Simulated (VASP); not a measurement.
# 2H-WS2 monolayer: strain energy against biaxial strain, fitted and tested on a withheld row

System: 2H-WS2 monolayer, 1 W and 2 S in the cell. From the study “2H-WS2 monolayer under biaxial strain”.

Method: monolayer under biaxial strain, PBE + D3(BJ); plane waves and PAW (VASP 6.6.1). Gaps are read on mesh and path and are too small at this level. The small cell can't ripple under compression.

Gaps on mesh and path; the strain energy is without spin-orbit coupling.

Computed values, one withheld:

| biaxial strain (%) | strain energy (J/m²) |
| --- | --- |
| -4 | 0.3300 |
| -3 | 0.1831 |
| -2 | 0.0810 |
| -1 | 0.0209 |
| 0 | 0.0000 |
| 1 | 0.0161 |
| 2 | 0.0670 |
| 3 | 0.1508 |
| 4 | ? |

Fit the rows given and predict the strain energy at biaxial strain = 4 %.

**Law.** The elastic energy of a sheet is quadratic in the strain, with a cubic term for the softening under tension; a small linear term takes up residual stress. In symbols, E = c1 ε + c2 ε² + c3 ε³, with strain energy in J/m².

**Fit.** Least squares on 7 rows gives c1 = -0.185604, c2 = 185.534 and c3 = -399.598.

| biaxial strain (%) | ε | computed | fit | computed − fit |
| --- | --- | --- | --- | --- |
| -4 | -0.04 | 0.3300 | 0.32985 | 0.00015 |
| -3 | -0.03 | 0.1831 | 0.18334 | -0.00024 |
| -2 | -0.02 | 0.0810 | 0.08112 | -0.00012 |
| -1 | -0.01 | 0.0209 | 0.02081 | 0.00009 |
| 1 | 0.01 | 0.0161 | 0.01630 | -0.00020 |
| 2 | 0.02 | 0.0670 | 0.06730 | -0.00030 |
| 3 | 0.03 | 0.1508 | 0.15062 | 0.00018 |

The quadratic coefficient is 186 N/m.

**Prediction.** At biaxial strain = 4 %, ε = 0.04, so the law predicts 0.26386 J/m². The computed value is 0.2655 J/m², 0.00164 above the prediction (0.6 % of it). The row lies beyond the fitted rows, so this is an extrapolation. The miss is 8.5 times the rms residual of the fit, 0.00019.

Measured cost of this study's runs, whether or not they are used above (VASP, WS2, 3 atoms, k-mesh 12×12×1, cutoff 350 eV), all on 4 MPI ranks of Intel Xeon Platinum 8488C (Sapphire Rapids), shared host:

| run | level | runs | wall time |
| --- | --- | --- | --- |
| cell relaxation | PBE+D3(BJ) | 2 | 6.4 to 20 s each |
| SCF and bands | PBE+D3(BJ) | 1 | 10 s |
| relaxation of atoms | PBE+D3(BJ) | 9 | 8 to 17 s each |
| SCF and bands | PBE+D3(BJ), spin-orbit | 9 | 63 to 92 s each |

[Hosts, paths, dates, database ids (printed as entryN), source tags and the programs' standing remarks are cut or masked in the printed files.]

[Runs that stopped without an error message from VASP are left out.]

[In band tables of VASP the shares of atoms and orbitals are scaled to a sum of 1 inside the atoms' spheres.]
